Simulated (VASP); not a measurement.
Given:

```yaml
crystal:
  lattice:
    - [0.00000, 3.12868, 3.12868]
    - [3.12868, 0.00000, 3.12868]
    - [3.12868, 3.12868, 0.00000]
  atoms:
    - { symbol: Mg, position: [0.25000, 0.25000, 0.25000] }
    - { symbol: Mg, position: [0.75000, 0.75000, 0.75000] }
    - { symbol: Si, position: [0.00000, 0.00000, 0.00000] }
```

The numbers are results of r2SCAN+rVV10, VASP's PBE PAW potentials (set 64) (plane waves; VASP 6.6.1), not measurements. Numerical set-up: 520 eV cut-off, 6×6×6 Γ-centred mesh, Gaussian smearing of 0.050 eV, potentials Mg Si.

What does the run give for the energy per atom (σ→0), pressure, band gap (on the k-mesh) with the smallest direct gap where there is one?

band gap (on the k-mesh): 0.37 eV
smallest direct gap (on the k-mesh): 2.47 eV
energy per atom (σ→0): -5.779 eV/atom
pressure: 1.84 GPa

Only differences to runs with the same potentials and settings are physical.

The compound is Mg2Si in the antifluorite structure. This cell is one point of a volume scan, at 0.97 of the reference volume.
